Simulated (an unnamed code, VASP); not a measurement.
## Cross-check of TeWSe between VASP and the unnamed code

Aim: how closely do two programs agree when they are given the same cell, functional and k mesh? The cell is taken from a series of runs on this material, whose earlier steps may have relaxed, scaled, displaced or heated it; both programs get it as it stands.

Main program and level: unnamed code; plane waves, with VASP 6.6.1 beside it; PBEsol.

## Step 1: The structure

The cell holds 3 atoms: 1 W, 1 Se and 1 Te. Its edges and angles: a = 3.449 Å, b = 3.449 Å, c = 30.400 Å, α = 90.0°, β = 90.0°, γ = 120.0°. Vacuum lies along c.

## Step 2: unnamed code: zone-centre phonons, PBEsol, pair 1

The unnamed code runs on its PAW soft_1 files.

Second derivatives magnify differences that forces hide, and they need a tight electronic threshold.

input.yaml reads:

```yaml
crystal:
  lattice:
    - [3.4489566389, 0.0, 0.0]
    - [-1.7244783194, 2.9868840658, 0.0]
    - [0.0, 0.0, 30.4]
  atoms:
    - { symbol: W, position: [0.3333333333, 0.6666666667, 0.3305501669] }
    - { symbol: Se, position: [0.6666666667, 0.3333333333, 0.3829817321] }
    - { symbol: Te, position: [0.6666666667, 0.3333333333, 0.2700207326] }
  periodic: [true, true, false]
kpoints:
  mp_grid: { grid: [9, 9, 1] }
hamiltonian:
  xc: pbesol
  pseudopotentials: { kind: paw, paw: { folder: soft_1 }, xc_functional: pbe }
scf:
  occupations: { method: fixed }
output:
  eigenvalues: true
phonons:
  method: dfpt
```

Launch:

```bash
dft run input.yaml --threads 4 --pin off --max-ram 16384MiB --backend cpu --events-out ev --progress --plain --runs-dir out
```

Numbers of over 12 decimals in the logs are rounded to 6 here.

What it wrote:

```text
Engine: dft, aarch64-unknown-linux-gnu
Pseudopotentials: kind: paw
Pseudopotential: W, paw, valence charge 14, recommended cutoff 420 eV (normal), soft_1/W.paw
Pseudopotential: Se, paw, valence charge 16, recommended cutoff 420 eV (normal), soft_1/Se.paw
Pseudopotential: Te, paw, valence charge 16, recommended cutoff 420 eV (normal), soft_1/Te.paw
Functional definition: PBEsol
  exchange = pbesol_x
  correlation = pbesol_c
Crystal: 3 atoms, lattice volume = 313.170 Å³
Basis set: ecut = 420 eV, 6089 PW (Γ), exchange–correlation on 48×48×432 points (8 copies of the dense FFT grid, shifted against one another)
Bands: 28, of which v1, the nominal top of the filled ones, is band 23 counted from 1 (22 counted from 0)
Symmetry: 6 space group operations
k-points: 25 of 81 (irreducible under 2 space group operations, time reversal used)
Non-local potential: W, projectors of the file, l = 0: 3, l = 1: 2, l = 2: 2, l = 3: 1
Non-local potential: Se, projectors of the file, l = 0: 2, l = 1: 2, l = 2: 3, l = 3: 1
Non-local potential: Te, projectors of the file, l = 0: 2, l = 1: 2, l = 2: 2, l = 3: 1
PAW form: soft (Blöchl's): semilocal exchange-correlation on the pseudo side does not see the compensation charge
PAW frozen core: W, regenerated for the run's functional, and the local potential with it (the file was generated under x = pbe(κ = 0.804, μ = 0.219515), c = pbe(β = 0.066725))
PAW frozen core: Se, regenerated for the run's functional, and the local potential with it (the file was generated under x = pbe(κ = 0.804, μ = 0.219515), c = pbe(β = 0.066725))
PAW frozen core: Te, regenerated for the run's functional, and the local potential with it (the file was generated under x = pbe(κ = 0.804, μ = 0.219515), c = pbe(β = 0.066725))
PAW one-centre angular grid: W, 590 points (default); XC on 64 Gauss nodes
PAW one-centre angular grid: Se, 590 points (default); XC on 64 Gauss nodes
PAW one-centre angular grid: Te, 590 points (default); XC on 64 Gauss nodes
Initial density: superposition of atomic densities (neutral atoms: chi_scale 0, normalization atom)
Initial wavefunctions: pseudopotential atomic-orbital guess
Functional: x = pbesol(κ = 0.804, μ = 0.123457), c = pbesol(β = 0.046)
SCF iter   1: F=—  HF=-22584.644217 eV  |F-HF|=—  |Δ(HF+E_count)|=         —  Δρ=1.46e-2  dr2=2.07e0  ethr=3.10e-3  ⟨swp⟩=7.4  Hψ=3464  notcnv=0  defer=73
preconditioner: auto → Resta (q_TF=auto, 1.982 Å⁻¹)  ε∞=2.1  [insulator: Δε(μ)=1.086 eV  Ē_g=8.323 eV  n_scr=18 (ndim 8)  ℏωp=8.9 eV  f_vac=0.752  ε∞_Penn≈2.1  vacuum switching on, ρ_ref=5.0e-3 e/Å³]
SCF iter   2: F=—  HF=-22584.550745 eV  |F-HF|=—  |Δ(HF+E_count)|=   9.35e-2  Δρ=1.17e-2  dr2=3.01e0  ethr=3.10e-3  ⟨swp⟩=4.8  Hψ=1514  notcnv=0  defer=64
SCF iter   3: F=—  HF=-22584.305201 eV  |F-HF|=—  |Δ(HF+E_count)|=   2.46e-1  Δρ=6.39e-3  dr2=5.01e-1  ethr=3.10e-3  ⟨swp⟩=4.3  Hψ=1220  notcnv=0  defer=74
SCF iter   4: F=—  HF=-22584.255522 eV  |F-HF|=—  |Δ(HF+E_count)|=   4.97e-2  Δρ=3.06e-3  dr2=7.68e-2  ethr=1.09e-3  ⟨swp⟩=3.0  Hψ=1129  notcnv=0  defer=74
SCF iter   5: F=—  HF=-22584.245367 eV  |F-HF|=—  |Δ(HF+E_count)|=   1.02e-2  Δρ=1.21e-3  dr2=3.69e-3  ethr=1.67e-4  ⟨swp⟩=3.1  Hψ=1179  notcnv=0  defer=75
SCF iter   6: F=—  HF=-22584.245597 eV  |F-HF|=—  |Δ(HF+E_count)|=   2.30e-4  Δρ=3.82e-4  dr2=3.84e-4  ethr=8.03e-6  ⟨swp⟩=4.0  Hψ=1533  notcnv=0  defer=75
SCF iter   7: F=—  HF=-22584.245713 eV  |F-HF|=—  |Δ(HF+E_count)|=   1.15e-4  Δρ=1.11e-4  dr2=6.12e-5  ethr=8.35e-7  ⟨swp⟩=3.7  Hψ=1409  notcnv=0  defer=75
SCF iter   8: F=—  HF=-22584.245730 eV  |F-HF|=—  |Δ(HF+E_count)|=   1.67e-5  Δρ=2.85e-5  dr2=3.33e-6  ethr=1.33e-7  ⟨swp⟩=3.3  Hψ=1288  notcnv=0  defer=73
SCF iter   9: F=—  HF=-22584.245717 eV  |F-HF|=—  |Δ(HF+E_count)|=   1.21e-5  Δρ=5.72e-6  dr2=1.40e-7  ethr=7.24e-9  ⟨swp⟩=3.5  Hψ=1349  notcnv=0  defer=72
SCF iter  10: F=—  HF=-22584.245718 eV  |F-HF|=—  |Δ(HF+E_count)|=   2.18e-7  Δρ=1.58e-6  dr2=1.27e-8  ethr=3.04e-10  ⟨swp⟩=4.0  Hψ=1594  notcnv=0  defer=71
SCF iter  11: F=—  HF=-22584.245718 eV  |F-HF|=—  |Δ(HF+E_count)|=   4.91e-9  Δρ=3.45e-7  dr2=5.55e-10  ethr=2.77e-11  ⟨swp⟩=3.2  Hψ=1466  notcnv=0  defer=71
SCF iter  12: F=—  HF=-22584.245718 eV  |F-HF|=—  |Δ(HF+E_count)|=   1.76e-9  Δρ=1.59e-7  dr2=8.25e-10  ethr=1.00e-12  ⟨swp⟩=28.6  Hψ=8024  notcnv=0
SCF iter  13: F=-22584.245718 eV  HF=-22584.245718 eV  |F-HF|=2.91e-11  |Δ(HF+E_count)|=  7.24e-10  Δρ=5.25e-8  dr2=9.75e-11  ethr=1.00e-12  ⟨swp⟩=8.7  Hψ=4419  notcnv=0
SCF 1 converged in 13 iterations: F = -22584.245718 eV  dr2 = 9.75e-11
  greatest PAW one-centre occupation: 1.000 electrons in one spin orbital (limit 2), on the Se atom at site 1 (counted from 0), in its partial waves of l = 2
DFPT response loops at Γ: preconditioner auto → none (the input reference at scf.mixing.eps_inf says where Resta's filter doesn't serve); β = 0.50; Broyden in place of MSR1
SCF converged after 13 iterations
Free energy (F): -22584.245718 eV
Harris-Foulkes:  -22584.245718 eV  (|F-HF|=2.91e-11)
Internal energy: -22584.245718 eV  (E = F + TS)
E sigma→0 (E₀):  -22584.245718 eV
Fermi energy:    -5.064859 eV
--- Per-component energies (eV) ---
  E_band       = -1535.472951
  E_kinetic    = 705.813383
  E_local      = -113552.480741  (includes V_loc(G=0)·N_el)
  E_nonlocal   = -305.831267
  E_hartree    = 56395.823830
  E_xc         = -471.710781
  E_vxc        = -423.052552  (∫ρ·V_xc dr)
  E_paw        = -15132.162712  (= ΣΔE_a)
  E_vpaw       = -751.568799  (= ΣTr[D̂ρ^β])
  E_aug_tail   = -0.000124  (compensation charges beyond the density's cutoff)
  E_ewald      = 49774.697574
  E_core_change = 1.605121  (= ΣΔE_core)
  E_smearing   = -0.000000  (= −TS)
  E_closure    = -0.000000  (closes the sum)
  Σ components = -22584.245718   (vs F -22584.245718, Δ=0.00e0)
--- Band table (eV; the first three rows and the last of 25) ---
  k-point 0: bands = [... 19 lower, -7.1259, -5.9993, -5.9993, -5.1218, -2.1983 (-2.1983°), -2.1983 (-2.1983°), -1.4496, -1.4496, ... 1 higher]
  k-point 1: bands = [... 19 lower, -7.2288, -6.1988, -6.1333, -5.1880, -2.5706, -2.2720, -2.1491, -1.5505, ... 1 higher]
  k-point 2: bands = [... 19 lower, -7.2614, -6.4629, -6.3438, -5.6136, -3.1673, -2.5543, -2.4467, -1.2488, ... 1 higher]
  k-point 24: bands = [... 19 lower, -8.1933, -7.6451, -6.5023, -5.5418, -3.3809, -2.8493, -2.3028, -0.9184, ... 1 higher]
  ° read free of the cell's end (the report's vacuum.weakly_bound_levels)
--- Phonons (Γ-DFPT): 6 representative perturbations + reference, on 25 of 81 k-points (Σ response iterations 28) ---
  k mesh reduced under 2 symmetry operations, with k and −k counted as one. Each operation leaves every solved perturbation unchanged. A smaller set is not used because it would not reduce the number of displacements times k-points to solve
  ASR residual: 5.109e-5 → 0.000e0 eV/Å²; symmetrization residual: 5.428e-5 eV/Å²
  ASR residual per site (eV/Å²): 3.27e-5 2.79e-5 5.11e-5
  Γ frequencies (cm⁻¹): 0.00 0.00 0.00 139.10 139.10 202.31 222.25 222.25 277.41
  non-analytic LO–TO correction: not included (Born effective charges unavailable; polar crystals: no LO–TO splitting at Γ)
```

The job ended after 51 s (4 threads of Arm Neoverse V1, shared host; peak memory 1.2 GiB).

Reading the cycles: dr2 is the Hartree energy of the density residual (eV), the measure of convergence; HF is the Harris–Foulkes estimate of the energy, which meets the free energy F at convergence.

(Continued in part 2 of 3.)

[Lines on the potential files, build, host, timing and source positions are cut from VASP's logs without a mark.]

[Logs are printed without paths, hosts, clocks, repeated set-up lines and the standing remarks that a program may print on its own settings, such as how far it seeks lower states.]

[Hosts, paths, dates, database ids (printed as entryN), source tags and the programs' standing remarks are cut or masked in the printed files.]

[VASP runs that did not converge can be left out without a line of their own.]
